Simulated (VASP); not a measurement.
Level of theory: LDA (Ceperley-Alder, Perdew-Zunger), VASP's LDA PAW potentials (set 64) (plane waves; VASP).

Input for VASP

POSCAR:
```
Ti2O3
1
    7.8516340000     0.0000000000     0.0000000000
    0.0000000000     2.8462800000     0.0000000000
    0.0000000000     0.0000000000     8.1686910000
Ti O
8 12
Direct
  0.0306900000   0.2500000000   0.6840700000
  0.9693100000   0.7500000000   0.3159300000
  0.4693100000   0.7500000000   0.1840700000
  0.5306900000   0.2500000000   0.8159300000
  0.1964500000   0.2500000000   0.0190800000
  0.8035500000   0.7500000000   0.9809200000
  0.3035500000   0.7500000000   0.5190800000
  0.6964500000   0.2500000000   0.4809200000
  0.9421900000   0.2500000000   0.1245200000
  0.0578100000   0.7500000000   0.8754800000
  0.5578100000   0.7500000000   0.6245200000
  0.4421900000   0.2500000000   0.3754800000
  0.1211800000   0.2500000000   0.4471700000
  0.8788200000   0.7500000000   0.5528300000
  0.3788200000   0.7500000000   0.9471700000
  0.6211800000   0.2500000000   0.0528300000
  0.7930500000   0.2500000000   0.8095300000
  0.2069500000   0.7500000000   0.1904700000
  0.7069500000   0.7500000000   0.3095300000
  0.2930500000   0.2500000000   0.6904700000
```

**KPOINTS**
```
Automatic mesh
0
Gamma
2 2 2
0.5 0.5 0.5
```

**INCAR**
```
! general
SYSTEM   =  Ti2O3
PREC     =  Accurate
ENCUT    =  320
LREAL    =  Auto   ! projection in real space or not
LASPH    =  .TRUE.

! electronic loop
EDIFF    =  1E-6
NELM     =  100
ALGO     =  Normal   ! blocked Davidson
LMAXMIX  =  4

! smearing
ISMEAR   =  1
SIGMA    =  0.272   ! width (eV)

! ions
ISIF     =  2

! output
LWAVE    =  .FALSE.
LCHARG   =  .FALSE.
```

POTCAR, in this order: Ti_sv O (LDA.64 set). Program: vasp_std.

Output

File OSZICAR:
```
       N       E                     dE             d eps       ncg     rms          rms(c)
DAV:   1     0.231487863442E+04    0.23149E+04   -0.59945E+04   200   0.156E+03
DAV:   2     0.265664079450E+03   -0.20492E+04   -0.19710E+04   200   0.548E+02
DAV:   3    -0.199083060936E+03   -0.46475E+03   -0.45355E+03   256   0.232E+02
DAV:   4    -0.236357937852E+03   -0.37275E+02   -0.37036E+02   280   0.706E+01
DAV:   5    -0.238971625514E+03   -0.26137E+01   -0.26113E+01   320   0.154E+01    0.479E+01
DAV:   6    -0.200389405452E+03    0.38582E+02   -0.26348E+02   268   0.812E+01    0.198E+01
DAV:   7    -0.200119340163E+03    0.27007E+00   -0.43955E+01   296   0.272E+01    0.130E+01
DAV:   8    -0.199704743269E+03    0.41460E+00   -0.13548E+01   296   0.172E+01    0.100E+01
DAV:   9    -0.198929839870E+03    0.77490E+00   -0.57520E+00   288   0.856E+00    0.219E+00
DAV:  10    -0.198942987722E+03   -0.13148E-01   -0.58343E-01   288   0.420E+00    0.864E-01
DAV:  11    -0.198950690555E+03   -0.77028E-02   -0.95456E-02   296   0.141E+00    0.471E-01
DAV:  12    -0.198948950943E+03    0.17396E-02   -0.21146E-02   296   0.744E-01    0.297E-01
DAV:  13    -0.198949530646E+03   -0.57970E-03   -0.69191E-03   296   0.369E-01    0.146E-01
DAV:  14    -0.198949130515E+03    0.40013E-03   -0.19763E-03   280   0.209E-01    0.491E-02
DAV:  15    -0.198949146954E+03   -0.16438E-04   -0.64042E-04   264   0.974E-02    0.217E-02
DAV:  16    -0.198949144949E+03    0.20050E-05   -0.36863E-05   248   0.294E-02    0.135E-02
DAV:  17    -0.198949143387E+03    0.15622E-05   -0.35247E-05   200   0.208E-02    0.530E-03
DAV:  18    -0.198949143052E+03    0.33482E-06   -0.43889E-06   184   0.945E-03
   1 F= -.19894914E+03 E0= -.19897224E+03  d E =0.692909E-01
```

File OUTCAR:
```
------------------------ aborting loop because EDIFF is reached ----------------------------------------
  FORCE on cell =-STRESS in cart. coord.  units (eV):
  Direction    XX          YY          ZZ          XY          YZ          ZX
  --------------------------------------------------------------------------------------
  Total      -56.2911045    -45.3991351    -60.6754042      0.0000000      0.0000000      0.0000000
  in kB     -494.0378420   -398.4446736   -532.5165677      0.0000000      0.0000000      0.0000000
  external PRESSURE =    -474.9996944 kB  Pullay stress =       0.0000000 kB
  volume of cell :      182.55
      direct lattice vectors                 reciprocal lattice vectors
     7.851634000  0.000000000  0.000000000     0.127362024  0.000000000  0.000000000
     0.000000000  2.846280000  0.000000000     0.000000000  0.351335779  0.000000000
     0.000000000  0.000000000  8.168691000     0.000000000  0.000000000  0.122418635
 POSITION                                       TOTAL-FORCE (eV/Angst)
 -----------------------------------------------------------------------------------
      0.24097      0.71157      5.58796        -0.054614      0.000000     -0.149520
      7.61067      2.13471      2.58073         0.054614     -0.000000      0.149520
      3.68485      2.13471      1.50361         0.054614     -0.000000     -0.149520
      4.16678      0.71157      6.66508        -0.054614     -0.000000      0.149520
      1.54245      0.71157      0.15586         0.030179      0.000000      0.202164
      6.30918      2.13471      8.01283        -0.030179      0.000000     -0.202164
      2.38336      2.13471      4.24020        -0.030179      0.000000      0.202164
      5.46827      0.71157      3.92849         0.030179      0.000000     -0.202164
      7.39773      0.71157      1.01717         0.330052      0.000000      0.479261
      0.45390      2.13471      7.15153        -0.330052      0.000000     -0.479261
      4.37972      2.13471      5.10151        -0.330052      0.000000      0.479261
      3.47191      0.71157      3.06718         0.330052      0.000000     -0.479261
      0.95146      0.71157      3.65279        -0.429990      0.000000     -0.368446
      6.90017      2.13471      4.51590         0.429990      0.000000      0.368446
      2.97436      2.13471      7.73714         0.429990      0.000000     -0.368446
      4.87728      0.71157      0.43155        -0.429990      0.000000      0.368446
      6.22674      0.71157      6.61280         0.175704      0.000000      0.231904
      1.62490      2.13471      1.55589        -0.175704      0.000000     -0.231904
      5.55071      2.13471      2.52845        -0.175704      0.000000      0.231904
      2.30092      0.71157      5.64024         0.175704      0.000000     -0.231904
 -----------------------------------------------------------------------------------
    total drift:                               -0.000000     -0.000000      0.000000
  FREE ENERGIE OF THE ION-ELECTRON SYSTEM (eV)
  ---------------------------------------------------
  free  energy   TOTEN  =      -198.9491430518 eV

  energy  without entropy=     -199.0184339583  energy(sigma->0) =     -198.97224002
```
(Selected blocks of OUTCAR.)

At this low cut-off the stress carries a large Pulay error, which pulls relaxed volumes low, so the printed pressure is not the crystal's true one.

The structure is an orthorhombic (Pnma) Ti2O3 from a computed database, not the corundum-type phase found at ambient conditions. The run is not spin-polarised, so magnetic states of the Ti 3d electrons were not tried. The cell was not relaxed at this level. The k-mesh is coarse (spacing up to 1.10 per Å, 2π included), so the numbers may not be converged in it. The run is one of a series of settings (ENCUT = 320, GGA removed, KPOINTS 2×2×2 Γ-centred mesh shifted by (0.5, 0.5, 0.5), POTCAR Ti_sv O (LDA.64 set) against the base run), some of them coarse on purpose.
